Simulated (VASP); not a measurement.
Method: PBE GGA, VASP's PBE PAW potentials (set 64) (plane waves; VASP).

Input for VASP

File KPOINTS:
```
Automatic mesh
0
gamma
 11 11 1
0 0 0
```

INCAR:
```
SYSTEM = Os(001) slab
PREC = Normal; ENCUT = 400; LREAL = .False.
LASPH = .True.
EDIFF = 1E-5; NELM = 100; NELMIN = 4
ALGO = Normal; LMAXMIX = 6
ISMEAR = 1; SIGMA = 0.1
GGA = PE
IBRION = 2; NSW = 50; ISIF = 2
EDIFFG = -0.03
LWAVE = .True.; LCHARG = .False.
DIPOL = 0.5 0.5 0.5
LDIPOL = .True.; IDIPOL = 3
```

**POSCAR**
```
Os(001) slab
1
    2.7554222501     0.0000000000     0.0000000000
   -1.3777111251     2.3862653111     0.0000000000
    0.0000000000     0.0000000000    32.4413825613
Os
8
Direct
  0.6666670000   0.3333330000   0.3327140000
  0.3333330000   0.6666670000   0.2657990000
  0.6666670000   0.3333330000   0.4665430000
  0.3333330000   0.6666670000   0.3996280000
  0.6666670000   0.3333330000   0.6003720000
  0.3333330000   0.6666670000   0.5334570000
  0.6666670000   0.3333330000   0.7342010000
  0.3333330000   0.6666670000   0.6672860000
```

POTCAR, in this order: Os (PBE.64 set). Program: vasp_std.

Output of the run:

### OSZICAR
```
...
DAV:  18    -0.874949907305E+02   -0.10300E-01   -0.28694E-02  1808   0.852E-01    0.128E+00
DAV:  19    -0.874753421652E+02    0.19649E-01   -0.21806E-02  1956   0.857E-01    0.971E-01
DAV:  20    -0.874723552945E+02    0.29869E-02   -0.30263E-03  1728   0.267E-01    0.771E-01
DAV:  21    -0.874755223668E+02   -0.31671E-02   -0.21576E-03  1610   0.263E-01    0.790E-01
DAV:  22    -0.874641633309E+02    0.11359E-01   -0.22403E-02  2312   0.795E-01    0.359E-01
DAV:  23    -0.874639787888E+02    0.18454E-03   -0.87700E-04  1550   0.142E-01    0.327E-01
DAV:  24    -0.874634819138E+02    0.49688E-03   -0.31527E-04  1394   0.732E-02    0.278E-01
DAV:  25    -0.874622323537E+02    0.12496E-02   -0.74503E-03  2354   0.435E-01    0.347E-02
DAV:  26    -0.874622661539E+02   -0.33800E-04   -0.39957E-04  1398   0.109E-01    0.283E-02
DAV:  27    -0.874622653035E+02    0.85032E-06   -0.11781E-05   946   0.164E-02
   1 F= -.87462265E+02 E0= -.87458323E+02  d E =-.874623E+02
       N       E                     dE             d eps       ncg     rms          rms(c)
DAV:   1    -0.875163421315E+02   -0.54076E-01   -0.43034E+01  1216   0.284E+01    0.113E+00
DAV:   2    -0.876730823341E+02   -0.15674E+00   -0.13247E+00  1904   0.583E+00    0.246E+00
DAV:   3    -0.875536284137E+02    0.11945E+00   -0.10238E+00  2040   0.632E+00    0.127E+00
DAV:   4    -0.875487014979E+02    0.49269E-02   -0.54675E-02  1818   0.139E+00    0.109E+00
DAV:   5    -0.875557689072E+02   -0.70674E-02   -0.44478E-02  2144   0.123E+00    0.104E+00
DAV:   6    -0.875499088756E+02    0.58600E-02   -0.12724E-01  2192   0.199E+00    0.494E-01
DAV:   7    -0.875468018990E+02    0.31070E-02   -0.34525E-02  2168   0.118E+00    0.312E-01
DAV:   8    -0.875459067242E+02    0.89517E-03   -0.59011E-03  2170   0.510E-01    0.245E-01
DAV:   9    -0.875455825427E+02    0.32418E-03   -0.68854E-04  1960   0.147E-01    0.182E-01
DAV:  10    -0.875452826150E+02    0.29993E-03   -0.15826E-03  1992   0.197E-01    0.316E-02
DAV:  11    -0.875453002643E+02   -0.17649E-04   -0.21294E-04  1576   0.987E-02    0.293E-02
DAV:  12    -0.875452964436E+02    0.38207E-05   -0.10452E-05   884   0.229E-02
   2 F= -.87545296E+02 E0= -.87545263E+02  d E =-.830311E-01
       N       E                     dE             d eps       ncg     rms          rms(c)
DAV:   1    -0.875470283962E+02   -0.17281E-02   -0.73387E-01  1216   0.374E+00    0.154E-01
DAV:   2    -0.875493194171E+02   -0.22910E-02   -0.17947E-02  1888   0.728E-01    0.301E-01
DAV:   3    -0.875476409688E+02    0.16784E-02   -0.13617E-02  1984   0.781E-01    0.194E-01
DAV:   4    -0.875476008470E+02    0.40122E-04   -0.63432E-04  1696   0.143E-01    0.179E-01
DAV:   5    -0.875478202256E+02   -0.21938E-03   -0.12199E-03  2216   0.207E-01    0.169E-01
DAV:   6    -0.875476255328E+02    0.19469E-03   -0.30705E-03  2192   0.310E-01    0.888E-02
DAV:   7    -0.875475704867E+02    0.55046E-04   -0.50464E-04  2120   0.145E-01    0.578E-02
DAV:   8    -0.875475515346E+02    0.18952E-04   -0.42950E-05  1114   0.510E-02    0.546E-02
DAV:   9    -0.875475509446E+02    0.58997E-06   -0.80099E-06   830   0.198E-02
   3 F= -.87547551E+02 E0= -.87547271E+02  d E =-.852856E-01
       N       E                     dE             d eps       ncg     rms          rms(c)
DAV:   1    -0.875511025035E+02   -0.35510E-02   -0.18927E+00  1216   0.606E+00    0.195E-01
DAV:   2    -0.875535200865E+02   -0.24176E-02   -0.25179E-02  1816   0.104E+00    0.325E-01
DAV:   3    -0.875535685890E+02   -0.48503E-04   -0.23397E-02  2096   0.945E-01    0.291E-01
DAV:   4    -0.875523160907E+02    0.12525E-02   -0.69036E-03  2240   0.494E-01    0.221E-01
DAV:   5    -0.875523544737E+02   -0.38383E-04   -0.58870E-04  2026   0.123E-01    0.210E-01
DAV:   6    -0.875524129489E+02   -0.58475E-04   -0.22959E-03  2176   0.277E-01    0.108E-01
DAV:   7    -0.875522169113E+02    0.19604E-03   -0.20658E-03  2208   0.309E-01    0.551E-02
DAV:   8    -0.875521739391E+02    0.42972E-04   -0.35220E-04  2088   0.112E-01    0.375E-02
DAV:   9    -0.875521697515E+02    0.41876E-05   -0.35787E-05   986   0.442E-02
   4 F= -.87552170E+02 E0= -.87551940E+02  d E =-.461881E-02
       N       E                     dE             d eps       ncg     rms          rms(c)
DAV:   1    -0.875522365198E+02   -0.62581E-04   -0.46495E-02  1216   0.950E-01    0.310E-02
DAV:   2    -0.875523362714E+02   -0.99752E-04   -0.81051E-04  1904   0.205E-01    0.566E-02
DAV:   3    -0.875522939042E+02    0.42367E-04   -0.84168E-04  1946   0.184E-01    0.472E-02
DAV:   4    -0.875522676454E+02    0.26259E-04   -0.12499E-04  1102   0.707E-02    0.355E-02
DAV:   5    -0.875522708002E+02   -0.31548E-05   -0.27319E-05  1016   0.306E-02
   5 F= -.87552271E+02 E0= -.87552068E+02  d E =-.471986E-02
       N       E                     dE             d eps       ncg     rms          rms(c)
DAV:   1    -0.875527737351E+02   -0.50609E-03   -0.25335E-01  1216   0.223E+00    0.764E-02
DAV:   2    -0.875532583138E+02   -0.48458E-03   -0.40193E-03  1824   0.439E-01    0.130E-01
DAV:   3    -0.875530936216E+02    0.16469E-03   -0.52603E-03  2152   0.446E-01    0.112E-01
DAV:   4    -0.875529029789E+02    0.19064E-03   -0.79695E-04  1876   0.176E-01    0.736E-02
DAV:   5    -0.875529270333E+02   -0.24054E-04   -0.35987E-04  1992   0.977E-02    0.516E-02
DAV:   6    -0.875529123580E+02    0.14675E-04   -0.42694E-04  2072   0.124E-01    0.270E-02
DAV:   7    -0.875528895052E+02    0.22853E-04   -0.10744E-04  1368   0.801E-02    0.107E-02
DAV:   8    -0.875528905872E+02   -0.10820E-05   -0.18039E-05  1012   0.202E-02
   6 F= -.87552891E+02 E0= -.87552644E+02  d E =-.619787E-03
       N       E                     dE             d eps       ncg     rms          rms(c)
DAV:   1    -0.875529168345E+02   -0.27329E-04   -0.21394E-02  1216   0.646E-01    0.230E-02
DAV:   2    -0.875529386702E+02   -0.21836E-04   -0.22741E-04  1824   0.107E-01    0.275E-02
DAV:   3    -0.875529642722E+02   -0.25602E-04   -0.38728E-04  1352   0.117E-01    0.394E-02
DAV:   4    -0.875529283075E+02    0.35965E-04   -0.13667E-04  1088   0.770E-02    0.199E-02
DAV:   5    -0.875529301874E+02   -0.18799E-05   -0.30935E-05  1064   0.250E-02
   7 F= -.87552930E+02 E0= -.87552677E+02  d E =-.659387E-03
       N       E                     dE             d eps       ncg     rms          rms(c)
DAV:   1    -0.875534292513E+02   -0.50094E-03   -0.19912E-01  1216   0.197E+00    0.662E-02
DAV:   2    -0.875534794258E+02   -0.50175E-04   -0.10314E-03  1660   0.240E-01    0.595E-02
DAV:   3    -0.875536878867E+02   -0.20846E-03   -0.18826E-03  1992   0.266E-01    0.896E-02
DAV:   4    -0.875534560955E+02    0.23179E-03   -0.19287E-03  1904   0.246E-01    0.510E-02
DAV:   5    -0.875534596728E+02   -0.35773E-05   -0.22219E-04  1772   0.755E-02    0.423E-02
DAV:   6    -0.875534350598E+02    0.24613E-04   -0.21866E-04  1904   0.101E-01    0.175E-02
DAV:   7    -0.875534302620E+02    0.47978E-05   -0.53043E-05  1144   0.427E-02
   8 F= -.87553430E+02 E0= -.87553209E+02  d E =-.500075E-03
       N       E                     dE             d eps       ncg     rms          rms(c)
DAV:   1    -0.875543453764E+02   -0.91032E-03   -0.17909E+00  1216   0.592E+00    0.200E-01
DAV:   2    -0.875547145196E+02   -0.36914E-03   -0.82323E-03  1434   0.794E-01    0.170E-01
DAV:   3    -0.875563959840E+02   -0.16815E-02   -0.15534E-02  2256   0.689E-01    0.305E-01
DAV:   4    -0.875544575029E+02    0.19385E-02   -0.68142E-03  2176   0.485E-01    0.142E-01
DAV:   5    -0.875544895271E+02   -0.32024E-04   -0.15419E-03  2056   0.206E-01    0.990E-02
DAV:   6    -0.875543424064E+02    0.14712E-03   -0.22722E-03  2200   0.309E-01    0.396E-02
DAV:   7    -0.875543132516E+02    0.29155E-04   -0.32956E-04  2042   0.117E-01    0.234E-02
DAV:   8    -0.875543067879E+02    0.64637E-05   -0.29495E-05  1080   0.400E-02
   9 F= -.87554307E+02 E0= -.87554239E+02  d E =-.137660E-02
```

**OUTCAR**
```
------------------------ aborting loop because EDIFF is reached ----------------------------------------
  FORCE on cell =-STRESS in cart. coord.  units (eV):
  Direction    XX          YY          ZZ          XY          YZ          ZX
  --------------------------------------------------------------------------------------
  Total       -4.1949548     -4.1949535     -0.3975131      0.0000000      0.0000000      0.0000000
  in kB      -31.5087826    -31.5087732     -2.9857663      0.0000000      0.0000000      0.0000000
  external PRESSURE =     -22.0011074 kB  Pullay stress =       0.0000000 kB
  volume of cell :      213.31
      direct lattice vectors                 reciprocal lattice vectors
     2.755422250  0.000000000  0.000000000     0.362920783  0.209532443  0.000000000
    -1.377711125  2.386265311  0.000000000     0.000000000  0.419064886  0.000000000
     0.000000000  0.000000000 32.441382561     0.000000000  0.000000000  0.030824827
 POSITION                                       TOTAL-FORCE (eV/Angst)
 -----------------------------------------------------------------------------------
      1.37771      0.79542     10.77481        -0.000000      0.000000     -0.000893
     -0.00000      1.59084      8.68844        -0.000000      0.000000      0.008352
      1.37771      0.79542     15.13978         0.000000     -0.000000      0.013490
     -0.00000      1.59084     12.95479         0.000000      0.000000      0.005648
      1.37771      0.79542     19.48659        -0.000000      0.000000     -0.005648
     -0.00000      1.59084     17.30160        -0.000000      0.000000     -0.013490
      1.37771      0.79542     23.75294         0.000000     -0.000000     -0.008352
     -0.00000      1.59084     21.66657         0.000000     -0.000000      0.000893
 -----------------------------------------------------------------------------------
    total drift:                                0.000000      0.000000      0.000000
  FREE ENERGIE OF THE ION-ELECTRON SYSTEM (eV)
  ---------------------------------------------------
  free  energy   TOTEN  =       -87.5543067879 eV

  energy  without entropy=      -87.5541037093  energy(sigma->0) =      -87.55423909

 reached required accuracy - stopping structural energy minimisation
```
(Selected blocks of OUTCAR.)

**CONTCAR**
```
Os(001) slab
   1.00000000000000
     2.7554222501000001    0.0000000000000000    0.0000000000000000
    -1.3777111251000000    2.3862653110999998    0.0000000000000000
     0.0000000000000000    0.0000000000000000   32.4413825613000029
  Os
     8
Direct
     0.6666669999999968    0.3333330000000032    0.3321317805328670
     0.3333330000000032    0.6666669999999968    0.2678196556008970
     0.6666669999999968    0.3333330000000032    0.4666811318577179
     0.3333330000000032    0.6666669999999968    0.3993292834135995
     0.6666669999999968    0.3333330000000032    0.6006707165864005
     0.3333330000000032    0.6666669999999968    0.5333188681422819
     0.6666669999999968    0.3333330000000032    0.7321803443991030
     0.3333330000000032    0.6666669999999968    0.6678682194671328
```

The cell is a thin slab with vacuum, built from Os (hcp): (001) face. VASP warned that the highest band is occupied, so more bands are needed.
